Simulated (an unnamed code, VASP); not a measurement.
# TiO2: VASP beside the unnamed code

Wanted: the spread between two codes on one cell, functional and k mesh. The cell is taken from a series of runs on this material, whose earlier steps may have relaxed, scaled, displaced or heated it; both programs get it as it stands.

Program: the unnamed code. Level of theory: plane waves, with VASP 6.6.1 beside it; LDA. Results are calculated unless marked as measured.

## Step 1: Starting point

The cell holds 3 atoms: 1 Ti and 2 O. Its edges and angles: a = 3.020 Å, b = 3.020 Å, c = 20.000 Å, α = 90.0°, β = 90.0°, γ = 120.0°. Vacuum lies along c.

## Step 2: VASP: single point, LDA, pair 1

With cell and atoms fixed, the geometry can't cause a difference; cores, projectors, grids and the points listed under the comparison can.

Lines of VASP's logs that name or quote its potential files are left out.

INCAR reads:

```
SYSTEM = TiO2
PREC = Accurate
ENCUT = 520
EDIFF = 1E-06
NELM = 120
ISMEAR = 0
SIGMA = 0.1
LREAL = .FALSE.
ALGO = Normal
GGA = PW92
NBANDS = 18
LASPH = .TRUE.
LORBIT = 11
LWAVE = .FALSE.
LCHARG = .FALSE.
ISIF = 2
LDIPOL = .TRUE.
IDIPOL = 3
DIPOL = 0.5 0.5 0.5
LVHAR = .TRUE.
GGA_COMPAT = .FALSE.
EFERMI = MIDGAP
NELMDL = -8
KPAR = 2
```

POSCAR reads:

```
TiO2
1.0
    3.0200000000      0.0000000000      0.0000000000
   -1.5100000000      2.6154000000      0.0000000000
    0.0000000000      0.0000000000     20.0000000000
Ti O
1 2
Direct
    0.3333330000      0.6666670000      0.5000000000
    0.6666663333      0.3333336667      0.5612500000
    0.6666663333      0.3333336667      0.4387500000
```

KPOINTS reads:

```
Automatic mesh
0
Gamma
9 9 1
0 0 0
```

The projector-augmented-wave data sets are Ti_sv and O (LDA family, release 64).

The run is started by

```sh
$ mpirun -np 2 vasp_std
```

Numbers of over 12 decimals in the logs are rounded to 6 here.

The program printed:

```text
[banner, memory and clock lines left out]
running    2 mpi-ranks, on    1 nodes
 distrk:  each k-point on    1 cores,    2 groups
 distr:  one band on    1 cores,    1 groups

 POSCAR found type information on POSCAR TiO
 POSCAR found :  2 types and       3 ions
|                                                                             |
|               ----> ADVICE to this user running VASP <----                  |
|                                                                             |
|     You enforced a specific xc type in the INCAR file but a different       |
|     [... a line on the potential file left out ...]
|     I HOPE YOU KNOW WHAT YOU ARE DOING!                                     |
|                                                                             |

 LDA part: xc-table for (Slater(with rela. corr.)+PW92), standard interpolation
 POSCAR, INCAR and KPOINTS ok, starting setup
 FFT: planning ... GRIDC
 FFT: planning ... GRID_SOFT
 FFT: planning ... GRID
 WAVECAR not read
 entering main loop
       N       E                     dE             d eps       ncg     rms          rms(c)
DAV:   1     0.221146227854E+03    0.22115E+03   -0.12306E+04   512   0.113E+03
DAV:   2     0.464570276122E+00   -0.22068E+03   -0.21457E+03   564   0.315E+02
DAV:   3    -0.338682594572E+02   -0.34333E+02   -0.34130E+02   652   0.121E+02
DAV:   4    -0.352851351925E+02   -0.14169E+01   -0.14123E+01   636   0.227E+01
DAV:   5    -0.353661312802E+02   -0.80996E-01   -0.80972E-01   638   0.414E+00
DAV:   6    -0.353671879407E+02   -0.10567E-02   -0.10566E-02   606   0.581E-01
DAV:   7    -0.353672325494E+02   -0.44609E-04   -0.44608E-04   672   0.847E-02
DAV:   8    -0.353672328075E+02   -0.25807E-06   -0.25809E-06   542   0.850E-03    0.185E+01
DAV:   9    -0.310553795852E+02    0.43119E+01   -0.84078E+01   566   0.739E+01    0.256E+01
DAV:  10    -0.284003746095E+02    0.26550E+01   -0.93893E+01   564   0.649E+01    0.905E+00
DAV:  11    -0.274076693045E+02    0.99271E+00   -0.21995E+00   456   0.131E+01    0.648E+00
DAV:  12    -0.265845895186E+02    0.82308E+00   -0.41494E+00   576   0.175E+01    0.269E+00
DAV:  13    -0.265996188934E+02   -0.15029E-01   -0.10887E+00   594   0.858E+00    0.223E+00
DAV:  14    -0.265785710130E+02    0.21048E-01   -0.10741E+00   540   0.857E+00    0.204E+00
DAV:  15    -0.265281798122E+02    0.50391E-01   -0.14702E-01   474   0.348E+00    0.649E-01
DAV:  16    -0.265246781639E+02    0.35016E-02   -0.47166E-02   596   0.170E+00    0.251E-01
DAV:  17    -0.265241071788E+02    0.57099E-03   -0.23276E-03   462   0.480E-01    0.982E-02
DAV:  18    -0.265243838205E+02   -0.27664E-03   -0.41346E-04   466   0.192E-01    0.162E-01
DAV:  19    -0.265240406099E+02    0.34321E-03   -0.11126E-03   528   0.283E-01    0.317E-02
DAV:  20    -0.265240443947E+02   -0.37848E-05   -0.94262E-05   538   0.798E-02    0.578E-03
DAV:  21    -0.265240584160E+02   -0.14021E-04   -0.38527E-06   516   0.166E-02    0.325E-03
DAV:  22    -0.265240823348E+02   -0.23919E-04   -0.75682E-06   380   0.242E-02    0.126E-02
DAV:  23    -0.265240932572E+02   -0.10922E-04   -0.11578E-06   332   0.104E-02    0.955E-03
DAV:  24    -0.265240940702E+02   -0.81299E-06   -0.30827E-06   374   0.147E-02
   1 F= -.26524094E+02 E0= -.26524094E+02  d E =-.726985E-14
```

Parts of OUTCAR (step 2):

```text
ion  position               nearest neighbor table
   1  0.333  0.667  0.500-   2 2.13   3 2.13   2 2.13   3 2.13   2 2.13   3 2.13
   2  0.667  0.333  0.561-   1 2.13   1 2.13   1 2.13
   3  0.667  0.333  0.439-   1 2.13   1 2.13   1 2.13

  LATTYP: Found a hexagonal cell.
 ALAT       =     3.0200000000
 C/A-ratio  =     6.6225165563

 Subroutine GETGRP returns: Found 12 space group operations
 (whereof 12 operations were pure point group operations)

The static configuration has the point symmetry D_3h.

 Found     12 irreducible k-points:

   k-points           NKPTS =     12   k-points in BZ     NKDIM =     12   number of bands    NBANDS=     18

   dimension x,y,z NGX =    24 NGY =   24 NGZ =  150
   dimension x,y,z NGXF=    48 NGYF=   48 NGZF=  300

   ENCUT  =  520.0 eV  38.22 Ry    6.18 a.u.   5.62  5.62 37.19*2*pi/ulx,y,z

   NELECT =      24.0000    total number of electrons

 k-points in reciprocal lattice and weights: Automatic mesh
   0.00000000  0.00000000  0.00000000       0.012
   0.11111111  0.00000000  0.00000000       0.074
   0.22222222 -0.00000000  0.00000000       0.074
   0.33333333  0.00000000  0.00000000       0.074
   0.44444444 -0.00000000  0.00000000       0.074
   0.11111111  0.11111111  0.00000000       0.074
   0.22222222  0.11111111  0.00000000       0.148
   0.33333333  0.11111111  0.00000000       0.148
   0.44444444  0.11111111  0.00000000       0.074
   0.22222222  0.22222222  0.00000000       0.074
   0.33333333  0.22222222  0.00000000       0.148
   0.33333333  0.33333333  0.00000000       0.025

 dipolmoment           0.000000      0.000000     -0.000000 electrons x Angstroem

 average (electrostatic) potential at core
       1 -87.4825       2 -81.1115       3 -81.1115

 E-fermi :  -5.8517

 k-point     1 :       0.0000    0.0000    0.0000
  band No.  band energies     occupation
    ...
      8      -8.5499      2.00000
      9      -8.5499      2.00000
     10      -7.5098      2.00000
     11      -7.5098      2.00000
     12      -6.5375      2.00000
     13      -3.8493      0.00000
     14      -2.9788      0.00000
     15      -2.9788      0.00000
     16      -2.8325      0.00000
     17      -2.8325      0.00000
    ...

 k-point     2 :       0.1111    0.0000    0.0000
  band No.  band energies     occupation
    ...
      8      -8.8248      2.00000
      9      -8.4363      2.00000
     10      -7.7732      2.00000
     11      -7.6618      2.00000
     12      -6.4377      2.00000
     13      -4.1688      0.00000
     14      -3.0139      0.00000
     15      -2.9136      0.00000
     16      -2.8637      0.00000
     17      -2.6683      0.00000
    ...

 k-point     3 :       0.2222   -0.0000    0.0000
  band No.  band energies     occupation
    ...
      8      -9.2158      2.00000
      9      -8.2904      2.00000
     10      -8.1462      2.00000
     11      -8.0047      2.00000
     12      -6.4135      2.00000
     13      -4.7601      0.00000
     14      -3.0855      0.00000
     15      -2.8767      0.00000
     16      -2.7553      0.00000
     17      -2.2985      0.00000
    ...

  Total       -7.3331091     -7.3331275     -7.9477911      0.0000000      0.0000000      0.0000000
  in kB      -74.3744334    -74.3746200    -80.6087090      0.0000000      0.0000000      0.0000000
  external PRESSURE =     -76.4525875 kB  Pullay stress =       0.0000000 kB

  energy-cutoff  :      520.00
  volume of cell :      157.97
      direct lattice vectors                 reciprocal lattice vectors
     3.020000000  0.000000000  0.000000000     0.331125828  0.191175346  0.000000000
    -1.510000000  2.615400000  0.000000000     0.000000000  0.382350692  0.000000000
     0.000000000  0.000000000 20.000000000     0.000000000  0.000000000  0.050000000

 POSITION                                       TOTAL-FORCE (eV/Angst)
 -----------------------------------------------------------------------------------
     -0.00000      1.74360     10.00000        -0.000000      0.000000      0.000000
      1.51000      0.87180     11.22500         0.000000     -0.000000     -3.227444
      1.51000      0.87180      8.77500         0.000000     -0.000000      3.227444
 -----------------------------------------------------------------------------------
    total drift:                                0.006107     -0.003636      0.000000

  FREE ENERGIE OF THE ION-ELECTRON SYSTEM (eV)
  ---------------------------------------------------
  free  energy   TOTEN  =       -26.5240940702 eV

  energy  without entropy=      -26.5240940702  energy(sigma->0) =      -26.52409407

 vacuum level on the upper side and lower side of the slab         2.734         2.734

 total charge
# of ion       s       p       d       tot
------------------------------------------
    1        2.180   6.176   1.700  10.057
    2        1.571   3.295   0.000   4.867
    3        1.571   3.295   0.000   4.867
--------------------------------------------------
tot          5.323  12.767   1.700  19.790

[... 3 further parts left out ...]
```

The run ends at a pressure of -7.65 GPa, with forces up to 3.2 eV/Å.

## Step 3: unnamed code: single point, LDA, pair 1

The unnamed code runs on its default PAW (the set named soft_2) files.

The same cell, functional (in two slightly different forms), mesh and smearing now go to the unnamed code, which takes its cutoff from its data sets.

input.yaml reads:

```yaml
crystal:
  lattice:
    - [3.02, 0.0, 0.0]
    - [-1.51, 2.6154, 0.0]
    - [0.0, 0.0, 20.0]
  atoms:
    - { symbol: Ti, position: [0.333333, 0.666667, 0.5] }
    - { symbol: O, position: [0.666667, 0.333333, 0.56125] }
    - { symbol: O, position: [0.666667, 0.333333, 0.43875] }
  periodic: [true, true, false]
kpoints:
  mp_grid: { grid: [9, 9, 1] }
hamiltonian:
  xc: lda
scf:
  occupations: { method: gaussian, width: 0.1 }
output:
  forces: true
  stress: true
  eigenvalues: true
```

The run is started by

```sh
$ dft run input.yaml --threads 8 --pin off --max-ram 14336MiB --backend cpu --events-out ev --progress --plain --runs-dir out
```

The program printed:

```text
Warning: crystal.periodic: the lattice vector that does not repeat stood 0.000° off the slab's normal, 20.000 Å along it as the deck builds it. The run solves the slab on a vector along the normal, 28.700 Å long, with every atom where it was (on the deck's vector they left 17.55 Å outside them, and the widest stretch free of ions among them is 1.23 Å). A fractional position that the run reports is one of the run's ce [...]
Warning: the atoms were moved onto the symmetric positions of the space group found under crystal.symmetry.tolerance 1.0e-5 (fractional; no operation is sought that the atoms, as they stand in a round, miss by more than twice it, and no atom is moved by as much as it), and the run uses the moved positions. Before a round's move an operation carried an atom to 4.03e-6 Å from where it should land, the largest such dist [...]
crystal.periodic: the lattice vector that does not repeat stood 0.000° off the slab's normal, 20.000 Å along it as the deck builds it. The run solves the slab on a vector along the normal, 28.700 Å long, with every atom where it was (on the deck's vector they left 17.55 Å outside them, and the widest stretch free of ions among them is 1.23 Å). A fractional position that the run reports is one of the run's cell, which [...]
Engine: dft, x86_64-unknown-linux-gnu
Pseudopotentials: kind: paw
Pseudopotential: Ti, paw, valence charge 12, recommended cutoff 420 eV (normal), Ti.paw
Pseudopotential: O, paw, valence charge 6, recommended cutoff 420 eV (normal), O.paw
Functional definition: SPW92
  exchange = slater_x
  correlation = pw_c
Crystal: 3 atoms, lattice volume = 226.687 Å³
Basis set: ecut = 420 eV, 4367 PW (Γ)
Bands: 16, of which v1, the nominal top of the filled ones, is band 12 counted from 1 (11 counted from 0)
Symmetry: 12 space group operations
Space group: P-6m2 (ITA 187), of the structure as read, at distance tolerance 6.1e-5 Å
k-points: 12 of 81 (time reversal used)
Non-local potential: Ti, projectors of the file, l = 0: 3, l = 1: 2, l = 2: 3, l = 3: 1
Non-local potential: O, projectors of the file, l = 0: 2, l = 1: 2, l = 2: 1
PAW form: soft (Blöchl's): semilocal exchange-correlation on the pseudo side does not see the compensation charge
PAW frozen core: Ti, regenerated for the run's functional, and the local potential with it (the file was generated under x = pbe(κ = 0.804, μ = 0.219515), c = pbe(β = 0.066725))
PAW frozen core: O, regenerated for the run's functional, and the local potential with it (the file was generated under x = pbe(κ = 0.804, μ = 0.219515), c = pbe(β = 0.066725))
PAW one-centre angular grid: Ti, 590 points (default); XC on 64 Gauss nodes
PAW one-centre angular grid: O, 110 points (default); XC on 64 Gauss nodes
Initial density: superposition of atomic densities (neutral atoms: chi_scale 0, normalization atom), corrected by the library's trained network
Initial wavefunctions: pseudopotential atomic-orbital guess
Functional: x = slater, c = lda
SCF iter   1: F=—  HF=-3562.309982 eV  |F-HF|=—  |Δ(HF+E_count)|=         —  Δρ=8.98e-3  dr2=1.37e-1  ethr=1.77e-3  ⟨swp⟩=11.7  Hψ=1572  notcnv=0
preconditioner: auto → none  [insulator: Δε(μ)=0.982 eV  Ē_g=8.388 eV  σ=0.100 eV  W_gap=1.00  n_scr=16 (ndim 8)  ℏωp=9.9 eV  f_vac=0.811  D(μ)=0.00/eV (n_scr^D=0)  ε∞_Penn≈2.4]
SCF iter   2: F=—  HF=-3562.370517 eV  |F-HF|=—  |Δ(HF+E_count)|=   6.05e-2  Δρ=1.50e-2  dr2=6.70e-1  ethr=5.71e-4  ⟨swp⟩=3.0  Hψ=513  notcnv=0  recentre
SCF iter   3: F=—  HF=-3562.290292 eV  |F-HF|=—  |Δ(HF+E_count)|=   8.02e-2  Δρ=5.06e-3  dr2=4.20e-2  ethr=5.71e-4  ⟨swp⟩=2.4  Hψ=377  notcnv=0
SCF iter   4: F=—  HF=-3562.283278 eV  |F-HF|=—  |Δ(HF+E_count)|=   7.01e-3  Δρ=9.39e-4  dr2=6.68e-4  ethr=1.75e-4  ⟨swp⟩=3.1  Hψ=406  notcnv=0
SCF iter   5: F=—  HF=-3562.283338 eV  |F-HF|=—  |Δ(HF+E_count)|=   6.06e-5  Δρ=3.30e-4  dr2=1.75e-4  ethr=2.78e-6  ⟨swp⟩=3.9  Hψ=449  notcnv=0
SCF iter   6: F=—  HF=-3562.283300 eV  |F-HF|=—  |Δ(HF+E_count)|=   3.78e-5  Δρ=7.66e-5  dr2=8.42e-6  ethr=7.30e-7  ⟨swp⟩=3.0  Hψ=382  notcnv=0
SCF iter   7: F=—  HF=-3562.283370 eV  |F-HF|=—  |Δ(HF+E_count)|=   6.94e-5  Δρ=1.06e-5  dr2=2.03e-7  ethr=3.51e-8  ⟨swp⟩=3.5  Hψ=414  notcnv=0
SCF iter   8: F=-3562.283370 eV  HF=-3562.283370 eV  |F-HF|=1.91e-9  |Δ(HF+E_count)|=   8.58e-8  Δρ=2.47e-6  dr2=1.00e-8  ethr=4.17e-10  ⟨swp⟩=10.9  Hψ=1227  notcnv=0
SCF 1 converged in 8 iterations: F = -3562.283370 eV  dr2 = 1.00e-8
  greatest PAW one-centre occupation: 0.999 electrons in one spin orbital (limit 2), on the Ti atom at site 0 (counted from 0), in its partial waves of l = 0
SCF converged after 8 iterations
Free energy (F): -3562.283370 eV
Harris-Foulkes:  -3562.283370 eV  (|F-HF|=1.91e-9)
Internal energy: -3562.283370 eV  (E = F + TS)
E sigma→0 (E₀):  -3562.283370 eV
Fermi energy:    -8.565158 eV
--- Per-component energies (eV) ---
  E_band       = -616.277454
  E_kinetic    = 607.368954
  E_local      = -41462.323100  (includes V_loc(G=0)·N_el)
  E_nonlocal   = 106.869721
  E_hartree    = 20337.207725
  E_xc         = -238.569268
  E_vxc        = -304.029836  (∫ρ·V_xc dr)
  E_paw        = -1288.415972  (= ΣΔE_a)
  E_vpaw       = -238.590551  (= ΣTr[D̂ρ^β])
  E_aug_tail   = 0.004789  (compensation charges beyond the density's cutoff)
  E_ewald      = 18375.053988
  E_core_change = 0.519793  (= ΣΔE_core)
  E_smearing   = -0.000000  (= −TS)
  E_closure    = -0.000000  (closes the sum)
  Σ components = -3562.283370   (vs F -3562.283370, Δ=0.00e0)
--- Forces (eV/Å), atoms counted from 1 ---
  atom   1  Ti     0.00000000    -0.00000000    -0.00000000
  atom   2  O     -0.00000000    -0.00000000    -3.28390852
  atom   3  O     -0.00000000     0.00000000     3.28390852
  max |Σ_I F_I| component: 6.38e-16 eV/Å
--- 2D stress c σ (N/m, compression-positive) ---
      -15.173584       0.000000       0.000000
        0.000000     -15.173584       0.000000
        0.000000       0.000000       0.000000
  P = ½ c Tr σ = -15.1736 N/m
--- Band table (eV; the first three rows and the last of 12) ---
  k-point 0: bands = [... 8 lower, -11.2606, -10.2219, -10.2219, -9.2581, -6.5569, -5.6804, -5.6804, -5.5323]
  k-point 1: bands = [... 8 lower, -11.1471, -10.4864, -10.3740, -9.1595, -6.8767, -5.7145, -5.6133, -5.5643]
  k-point 2: bands = [... 8 lower, -11.0046, -10.8581, -10.7171, -9.1378, -7.4671, -5.7839, -5.5754, -5.4557]
  k-point 11: bands = [... 8 lower, -11.7257, -11.5713, -10.5703, -9.5069, -7.8561, -6.5321, -5.0579, -5.0420]
```

Wall time 0.9 s (8 threads of Intel Xeon 6975P-C (Granite Rapids), shared host).

In the SCF lines HF is the Harris–Foulkes energy and dr2 the Hartree energy of the density residual, in eV; the loop may stop once dr2 is under the threshold and the program's other checks hold. Hψ counts applications of the Hamiltonian.

## Step 4: Comparison

Known differences besides the potentials themselves: the unnamed code cuts the interaction across the vacuum, VASP repeats the sheet with a dipole correction (LDIPOL); the cutoff is 420 eV in the unnamed code and 520 eV in VASP; VASP's log shows a relativistic correction to its local exchange, the unnamed code's none. Total energies have different zeros and are not compared.

The two programs side by side:

```tsv
quantity	unnamed code	VASP	difference
gap on the k mesh (eV)	1.075	1.054	+0.020
```

Forces (eV/Å; atoms numbered as in POSCAR):

```tsv
atom	unnamed code x, y, z	VASP x, y, z
Ti1	0.000, 0.000, 0.000	0.000, 0.000, 0.000
O2	0.000, 0.000, -3.284	0.000, 0.000, -3.227
O3	0.000, 0.000, 3.284	0.000, 0.000, 3.227
```

The forces differ by 27 meV/Å r.m.s., which is 1.7 % of the r.m.s. force of 1.521 eV/Å (both taken over all components). A gap on the mesh is an upper bound, since the band edges may lie between its points. Where the cell holds vacuum, a pressure given here is an average over it and none of the material.

## Step 5: unnamed code: single point, LDA, pair 2

A single point takes one fixed geometry, so differences don't come from the geometry; what else differs is listed under the comparison.

The cell is taken from a series of runs on this material, whose earlier steps may have relaxed, scaled, displaced or heated it; both programs get it as it stands.

input.yaml reads:

```yaml
crystal:
  lattice:
    - [2.8240035933, 0.0, 0.0]
    - [-1.4120017967, 2.4456588521, 0.0]
    - [0.0, 0.0, 28.7]
  atoms:
    - { symbol: Ti, position: [0.3333333333, 0.6666666667, 0.3484320557] }
    - { symbol: O, position: [0.6584889112, 0.3169778224, 0.3871158937] }
    - { symbol: O, position: [0.6748444221, 0.3496888442, 0.3097482178] }
  periodic: [true, true, false]
kpoints:
  mp_grid: { grid: [12, 12, 1] }
hamiltonian:
  xc: lda
scf:
  occupations: { method: gaussian, width: 0.02 }
output:
  forces: true
  stress: true
  eigenvalues: true
```

The program printed:

```text
[...]
Crystal: 3 atoms, lattice volume = 198.218 Å³
Basis set: ecut = 420 eV, 3899 PW (Γ)
Bands: 16, of which v1, the nominal top of the filled ones, is band 12 counted from 1 (11 counted from 0)
Symmetry: 2 space group operations
[...]
k-points: 43 of 144 (time reversal used)
[...]
--- Band table (eV; the first three rows and the last of 43) ---
  k-point 0: bands = [... 8 lower, -11.9274, -10.5021, -10.5017, -9.1947, -5.6080, -4.5092, -4.5067, -4.2182]
  k-point 1: bands = [... 8 lower, -11.8327, -10.7024, -10.6156, -9.0860, -5.8475, -4.5024, -4.4770, -4.1941]
  k-point 2: bands = [... 8 lower, -11.5733, -11.1259, -10.9001, -8.9565, -6.4119, -4.5097, -4.4799, -4.0888]
  k-point 42: bands = [... 8 lower, -11.9481, -11.1666, -10.9488, -9.1112, -7.6747, -5.0987, -3.9210, -3.7437]
[key lines of the parts left out:]
SCF converged after 9 iterations
Free energy (F): -3563.272447 eV
Fermi energy:    -8.284121 eV
P = ½ c Tr σ = 0.1349 N/m
```

The job ended after 1.5 s (8 threads of Intel Xeon 6975P-C (Granite Rapids), shared host).

(Continued in part 2 of 2.)

[Lines on the potential files, build, host, timing and source positions are cut from VASP's logs without a mark.]

[Logs are printed without paths, hosts, clocks, repeated set-up lines and the standing remarks that a program may print on its own settings, such as how far it seeks lower states.]

[Hosts, paths, dates, database ids (printed as entryN), source tags and the programs' standing remarks are cut or masked in the printed files.]

[VASP runs that did not converge can be left out without a line of their own.]
